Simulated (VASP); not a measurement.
# ZrReF (P-6m2) in VASP: settings compared

Aim: see how the results for ZrReF move with the level of theory and the settings. Levels: PBE, RPBE. Tasks: relaxation of cell and atoms.

Program: VASP 6.6.1. These are calculated values, not measurements. Logs are shortened: lines on timing, memory, paths and dates and some standing lists are left out, and cuts for length are marked.

**1. Starting point**

The structure is hexagonal, space group P-6m2 (No. 187). Conventional cell: a = 3.530 Å, b = 3.530 Å, c = 3.877 Å, α = 90.00°, β = 90.00°, γ = 120.00°. Around Zr (site symmetry -6m2) lie 6 F at 2.81 Å and 6 Re at 2.81 Å. Re (site symmetry -6m2) has 3 F at 2.04 Å as nearest neighbours. F (site symmetry -6m2) is surrounded by 3 Re at 2.04 Å.

The cell was built by a generator and needn't be a form met in nature.

**2. Relaxation of cell and atoms, PBE**

File INCAR:

```
SYSTEM = ZrReF
  PREC = Accurate
  ENCUT = 600
  EDIFF = 1E-6
  ISMEAR = 0
  SIGMA = 0.05
  LREAL = .False.
  LASPH = .True.
  NELM = 100
  ALGO = Normal
  ISIF = 3
  LWAVE = .False.
  LCHARG = .False.
  GGA = PE
  IBRION = 2
  NSW = 60
  EDIFFG = -0.01
```

File KPOINTS:

```
Automatic mesh
0
Gamma
  9 9 7
  0 0 0
```

File POSCAR:

```
ZrReF
1.0
    3.5301645500      0.0000000000      0.0000000000
   -1.7650822800      3.0572121800      0.0000000000
    0.0000000000      0.0000000000      3.8773875700
Zr Re F
1 1 1
Direct
    0.6666666700      0.3333333300      0.5000000000
    0.0000000000      0.0000000000      0.0000000000
    0.3333333300      0.6666666700      0.0000000000
```

Potentials or basis: VASP PAW PBE potentials, release 64 (Zr_sv, Re, F).

The run is started by

```
> cat potpaw_PBE.64/Zr_sv/POTCAR potpaw_PBE.64/Re/POTCAR potpaw_PBE.64/F/POTCAR > POTCAR
> mpirun -np 1 vasp_std > vasp.out
```

OUTCAR:

```text
SYSTEM = ZrReF
   PREC = Accurate
   ENCUT = 600
   EDIFF = 1E-6
   ISMEAR = 0
   LREAL = .False.
   LASPH = .True.
   NELM = 100
   ISIF = 3
   GGA = PE
   IBRION = 2
   NSW = 60
   EDIFFG = -0.01

 ion  position               nearest neighbor table
   1  0.667  0.333  0.500-   3 2.81   3 2.81   3 2.81   3 2.81   2 2.81   2 2.81   2 2.81   2 2.81
                             2 2.81   2 2.81   3 2.81   3 2.81
   2  0.000  0.000  0.000-   3 2.04   3 2.04   3 2.04   1 2.81   1 2.81   1 2.81   1 2.81   1 2.81
                             1 2.81
   3  0.333  0.667  0.000-   2 2.04   2 2.04   2 2.04   1 2.81   1 2.81   1 2.81   1 2.81   1 2.81
                             1 2.81

  LATTYP: Found a hexagonal cell.
 ALAT       =     3.5301645500
 C/A-ratio  =     1.0983588768

  Lattice vectors:

 A1 = (   3.5301645500,   0.0000000000,   0.0000000000)
 A2 = (  -1.7650822800,   3.0572121800,   0.0000000000)
 A3 = (   0.0000000000,   0.0000000000,   3.8773875700)

Analysis of symmetry for initial positions (statically):
=====================================================================
 Subroutine PRICEL returns:
 Original cell was already a primitive cell.

 Routine SETGRP: Setting up the symmetry group for a
 hexagonal supercell.

 Subroutine GETGRP returns: Found 12 space group operations
 (whereof 12 operations were pure point group operations)
 out of a pool of 24 trial point group operations.

The static configuration has the point symmetry D_3h.

Analysis of symmetry for dynamics (positions and initial velocities):
=====================================================================
 Subroutine PRICEL returns:
 Original cell was already a primitive cell.

 Routine SETGRP: Setting up the symmetry group for a
 hexagonal supercell.

 Subroutine GETGRP returns: Found 12 space group operations
 (whereof 12 operations were pure point group operations)
 out of a pool of 24 trial point group operations.

The dynamic configuration has the point symmetry D_3h.

 Subroutine INISYM returns: Found 12 space group operations
 (whereof 12 operations are pure point group operations),
 and found     1 'primitive' translations

----------------------------------------------------------------------------------------

                                     Primitive cell

  volume of cell :      41.8466

  direct lattice vectors                    reciprocal lattice vectors
[... 114 lines left out ...]
   GGA     = PE    functional components
   LHFCALC =     F    Hartree Fock is set to
   AEXX    =    0.0000 exact exchange contribution
   IVDW    =     0    specifies the selected vdW correction
   LEPSILON=     F    determine dielectric tensor
   LRPA    =     F    only Hartree local field effects (RPA)
 conjugate gradient relaxation of ions
 non-spin polarized calculation
 Gauss-broadening in eV      SIGMA  =   0.05
  energy-cutoff  :      600.00
  volume of cell :       41.85
 maximum number of plane-waves:      1414
   NGX = 15   NGY = 15   NGZ = 15

--------------------------------------- Ionic step        1  -------------------------------------------

 number of electron      25.9999994 magnetization

 Free energy of the ion-electron system (eV)
  ---------------------------------------------------
  ext. energy  EPLUGINS =         0.00000000
  ---------------------------------------------------
  free energy    TOTEN  =       -20.95608269 eV

  energy without entropy =      -20.95181463  energy(sigma->0) =      -20.95394866

------------------------ aborting loop because EDIFF is reached ----------------------------------------

  FORCE on cell =-STRESS in cart. coord.  units (eV):
  Direction    XX          YY          ZZ          XY          YZ          ZX
  --------------------------------------------------------------------------------------
  -------------------------------------------------------------------------------------
  Total       11.1814381     11.1814381      6.5090959     -0.0000000      0.0000000     -0.0000000
  in kB      428.1032263    428.1032264    249.2134666     -0.0000007      0.0000000     -0.0000000
  external PRESSURE =     368.4733064 kB  Pullay stress =       0.0000000 kB
[... 92 lines left out ...]
  FREE ENERGIE OF THE ION-ELECTRON SYSTEM (eV)
  ---------------------------------------------------
  free  energy   TOTEN  =       -21.8306142808 eV

  energy  without entropy=      -21.8251235308  energy(sigma->0) =      -21.82786891

[... ionic steps 4 to 18 ...]

--------------------------------------- Ionic step       19  -------------------------------------------

 number of electron      26.0000000 magnetization

------------------------ aborting loop because EDIFF is reached ----------------------------------------
[... 69 lines left out ...]
--------------------------------------- Ionic step       21  -------------------------------------------

 number of electron      26.0000000 magnetization

 Free energy of the ion-electron system (eV)
  ---------------------------------------------------
  ext. energy  EPLUGINS =         0.00000000
  ---------------------------------------------------
  free energy    TOTEN  =       -23.31831177 eV

  energy without entropy =      -23.31428511  energy(sigma->0) =      -23.31629844

 E-fermi :   7.1899     XC(G=0): -11.8287

 val. band max:        7.1823262946   @ k =   0.0000   0.0000   0.1429
 cond. band min:       7.2101049875   @ k =   0.3333   0.0000   0.1429
 fundamental gap:      0.0277786929
 Fermi energy:         7.1899190182

 k-point     1 :       0.0000    0.0000    0.0000
  band No.  band energies     occupation
      1     -41.2975      2.00000
      2     -19.3680      2.00000
      3     -19.3680      2.00000
      4     -18.3966      2.00000
      5     -16.5883      2.00000
      6       0.8630      2.00000
[... 457 lines left out ...]
      4     -18.7732      2.00000
      5     -16.4570      2.00000
      6       0.7478      2.00000
[... 9 lines left out ...]
     16       9.1921      0.00000
     17      10.3237      0.00000

 [... further k-points ...]

------------------------ aborting loop because EDIFF is reached ----------------------------------------

  FORCE on cell =-STRESS in cart. coord.  units (eV):
  Direction    XX          YY          ZZ          XY          YZ          ZX
  --------------------------------------------------------------------------------------
  -------------------------------------------------------------------------------------
  Total       -0.0195518     -0.0195518      0.0144537      0.0000000      0.0000000     -0.0000000
  in kB       -0.6737287     -0.6737287      0.4980565      0.0000000      0.0000000     -0.0000000
  external PRESSURE =      -0.2831336 kB  Pullay stress =       0.0000000 kB
[... 18 lines left out ...]
  FREE ENERGIE OF THE ION-ELECTRON SYSTEM (eV)
  ---------------------------------------------------
  free  energy   TOTEN  =       -23.3183117654 eV

  energy  without entropy=      -23.3142851073  energy(sigma->0) =      -23.31629844

 reached required accuracy - stopping structural energy minimisation
```

OSZICAR:

```text
N       E                     dE             d eps       ncg     rms          rms(c)
DAV:   1     0.212038930432E+03    0.21204E+03   -0.15889E+04  2434   0.192E+03
DAV:   2    -0.319400205784E+01   -0.21523E+03   -0.21131E+03  2541   0.568E+02
DAV:   3    -0.203527009097E+02   -0.17159E+02   -0.16317E+02  3078   0.220E+02
[... 234 lines left out ...]
DAV:   4    -0.233183090132E+02    0.35932E-04   -0.50664E-04  2934   0.262E-01    0.447E-02
DAV:   5    -0.233183017635E+02    0.72497E-05   -0.89182E-05  2960   0.993E-02    0.295E-02
DAV:   6    -0.233183092325E+02   -0.74690E-05   -0.78150E-06  2399   0.203E-02    0.764E-03
DAV:   7    -0.233183115891E+02   -0.23566E-05   -0.48925E-06  2356   0.243E-02    0.221E-03
DAV:   8    -0.233183117654E+02   -0.17639E-06   -0.37255E-07   874   0.670E-03
  21 F= -.23318312E+02 E0= -.23316298E+02  d E =-.127697E-03
```

CONTCAR:

```text
ZrReF
   1.00000000000000
     4.4213036750905097   -0.0000000016542031    0.0000000000000000
    -2.2106518452400152    3.8289613015944060    0.0000000000000000
     0.0000000000000000    0.0000000000000000    2.7465088128232136
  Zr              Re              F
     1     1     1
Direct
     0.6666666699999979    0.3333333300000021    0.5000000000000000
     0.0000000000000000    0.0000000000000000    0.0000000000000000
     0.3333333300000021    0.6666666699999979    0.0000000000000000

  0.00000000E+00  0.00000000E+00  0.00000000E+00
  0.00000000E+00  0.00000000E+00  0.00000000E+00
  0.00000000E+00  0.00000000E+00  0.00000000E+00
```

Wall time 8.1 min (1 thread of Intel Xeon 6975P-C (Granite Rapids), shared host); peak memory 0.2 GiB.

Results:

- Free energy: -23.3183 eV
- Relaxed volume: 15.50 Å³/atom
- Relaxed cell: a = 4.421 Å, b = 4.421 Å, c = 2.747 Å, α = 90.00°, β = 90.00°, γ = 120.00°
- Space group after relaxing (to 0.05 Å): P-6m2 (No. 187)
- Energy gained by relaxing: 787.4 meV/atom
- Ionic steps: 21
- Pressure after relaxing: 0.0 GPa
- Band gap on the k mesh: none (metal or under the smearing width)

Step by step:
| step | energy change (eV) | largest force (eV/Å) | pressure (GPa) | volume (Å³) |
| --- | --- | --- | --- | --- |
| 1 | 0.0000 | 0.0000 | 36.85 | 41.85 |
| 2 | 0.2390 | 0.0000 | -21.51 | 64.35 |
| 3 | -0.8745 | 0.0000 | -2.60 | 50.88 |
| 4 | -0.8766 | 0.0000 | -1.58 | 50.50 |
| 5 | -0.8767 | 0.0000 | -1.09 | 50.32 |
| 6 | -1.0377 | 0.0000 | -1.48 | 50.10 |
| 7 | -1.6834 | 0.0000 | -2.87 | 48.78 |
| 8 | -2.0694 | 0.0000 | 16.56 | 42.89 |
| 9 | -2.0848 | 0.0000 | 0.41 | 46.88 |
| 10 | -2.3226 | 0.0000 | 5.30 | 45.08 |
| 11 | -2.2762 | 0.0000 | 9.85 | 44.04 |
| 12 | -2.2960 | 0.0000 | 3.39 | 45.55 |
| 13 | -2.3090 | 0.0000 | 5.36 | 45.03 |
| 14 | -2.3355 | 0.0000 | 2.64 | 45.67 |
| 15 | -2.3439 | 0.0000 | 1.15 | 46.11 |
| 16 | -2.3515 | 0.0000 | -1.74 | 46.97 |
| 17 | -2.3579 | 0.0000 | -1.14 | 46.81 |
| 18 | -2.3546 | 0.0000 | 0.75 | 46.28 |
| 19 | -2.3621 | 0.0000 | -0.38 | 46.60 |
| 20 | -2.3621 | 0.0000 | -0.36 | 46.59 |
| 21 | -2.3622 | 0.0000 | -0.03 | 46.50 |

Final structure:
```
CELL_PARAMETERS angstrom
4.42130 0.00000 0.00000
-2.21065 3.82896 0.00000
0.00000 0.00000 2.74651
ATOMIC_POSITIONS crystal
Zr 0.66667 0.33333 0.50000
Re 0.00000 0.00000 0.00000
F 0.33333 0.66667 0.00000
```

The run has no spin-orbit coupling, so splittings on Re are missing.

**3. Relaxation of cell and atoms, RPBE**

File INCAR:

```
PREC     = Accurate       # precision mode
ENCUT    = 600            # plane-wave cutoff, eV
EDIFF    = 1E-6           # SCF threshold, eV
ISMEAR   = 0              # smearing method
SIGMA    = 0.05           # smearing width, eV
LREAL    = False          # projectors in reciprocal space
LASPH    = True           # aspherical terms in the spheres
NELM     = 100            # most SCF steps
ALGO     = Normal         # electronic algorithm
ISIF     = 3              # what is computed and relaxed
LWAVE    = False          # write WAVECAR
LCHARG   = False          # write CHGCAR
GGA      = RP             # functional
IBRION   = 2              # ionic algorithm
NSW      = 40             # ionic steps
EDIFFG   = -0.005         # ionic threshold
```

File KPOINTS:

```
regular mesh
0
Gamma
  9 9 7
```

POSCAR is that of step 2.

Potentials or basis: VASP PAW PBE potentials, release 64 (Zr_sv, Re, F).

The run is started by

```
> cat potpaw_PBE.64/Zr_sv/POTCAR potpaw_PBE.64/Re/POTCAR potpaw_PBE.64/F/POTCAR > POTCAR
> mpirun -np 1 vasp_std > vasp.out
```

Run time: 7.8 min. Hardware: 1 thread of Intel Xeon 6975P-C (Granite Rapids), shared host; peak memory 0.19 GiB.

Results (log left out):

| Quantity | Value |
| --- | --- |
| Free energy | -21.9565 eV |
| Relaxed volume | 15.82 Å³/atom |
| Relaxed cell | a = 4.453 Å, b = 4.453 Å, c = 2.763 Å, α = 90.00°, β = 90.00°, γ = 120.00° |
| Space group after relaxing (to 0.05 Å) | P-6m2 (No. 187) |
| Energy gained by relaxing | 857.8 meV/atom |
| Ionic steps | 17 |
| Pressure after relaxing | 0.0 GPa |
| Band gap on the k mesh | none (metal or under the smearing width) |

The path:
```
step  energy change (eV)  largest force (eV/Å)  pressure (GPa)  volume (Å³)
   1              0.0000                0.0000           40.69        41.85
   2              0.1493                0.0000          -20.94        67.07
   3             -1.0697                0.0000           -2.67        52.13
   4             -1.0723                0.0000           -1.60        51.69
   5             -1.0724                0.0000           -1.10        51.48
   6             -1.2472                0.0000           -1.45        51.24
   7             -1.9180                0.0000           -2.69        49.80
   8             -2.0520                0.0000           19.59        43.30
   9             -2.2186                0.0000           -0.76        48.39
  10             -2.5399                0.0000            6.32        45.76
  11             -2.4623                0.0000           -8.10        49.96
  12             -2.5650                0.0000            0.72        47.26
  13             -2.5654                0.0000            1.20        47.13
  14             -2.5654                0.0000            1.31        47.09
  15             -2.5735                0.0000           -0.04        47.49
  16             -2.5735                0.0000           -0.06        47.50
  17             -2.5735                0.0000            0.03        47.46
```

Final structure:
```cif
data_structure
_symmetry_space_group_name_H-M 'P 1'
_symmetry_Int_Tables_number 1
_cell_length_a 4.4533
_cell_length_b 4.4533
_cell_length_c 2.7635
_cell_angle_alpha 90.000
_cell_angle_beta 90.000
_cell_angle_gamma 120.000
_cell_volume 47.46
loop_
_atom_site_label
_atom_site_type_symbol
_atom_site_fract_x
_atom_site_fract_y
_atom_site_fract_z
_atom_site_occupancy
Zr1 Zr 0.66667 0.33333 0.50000 1
Re1 Re 0.00000 0.00000 0.00000 1
F1 F 0.33333 0.66667 0.00000 1
```

Levels at points of the mesh, in eV from the Fermi level:
| k point | band 9 | band 10 | band 11 | band 12 | band 13 | band 14 | band 15 | band 16 | band 17 |
| --- | --- | --- | --- | --- | --- | --- | --- | --- | --- |
| (0.00, 0.00, 0.00) | -3.89 | -3.23 | -0.24 | -0.24 | 0.21 | 1.27 | 1.27 | 1.45 | 1.45 |

Caveat: the PAW data sets were made with another functional, which shifts forces and pressure a little. Spin-orbit coupling is left out, which matters for the levels of Re.

**4. The reference run**

An earlier run on the cell as given: functional PBE; potentials or basis VASP PAW PBE potentials, release 64 (Zr_sv, Re, F); cutoff 520 eV; k mesh 9 × 9 × 7; occupations fermi-dirac, width 0.05 eV; no spin polarisation.

* Pressure: 36.9 GPa
* Band gap on the k mesh: none (metal or under the smearing width)

**5. The runs side by side**

| task | level | cell | cutoff (eV) | smearing | gap on the mesh (eV) | pressure (GPa) | relaxed volume (Å³/atom) |
| --- | --- | --- | --- | --- | --- | --- | --- |
| relaxation of cell and atoms | PBE | relaxed | 600 | gaussian 0.05 eV | none | 0.0 | 15.50 |
| relaxation of cell and atoms | RPBE | relaxed | 600 | gaussian 0.05 eV | none | 0.0 | 15.82 |
| single point | PBE | as given | 520 | fermi-dirac 0.05 eV | none | 36.9 | - |

Alike in all rows: potentials or basis VASP PAW PBE potentials, release 64 (Zr_sv, Re, F); no spin polarisation; k mesh 9 × 9 × 7.

Caveats: the PAW data sets were made with another functional, which shifts forces and pressure a little (some runs); the pressure on the cell as given is tens of GPa (some runs).

Absolute energies hang on the potentials; compare differences alone.
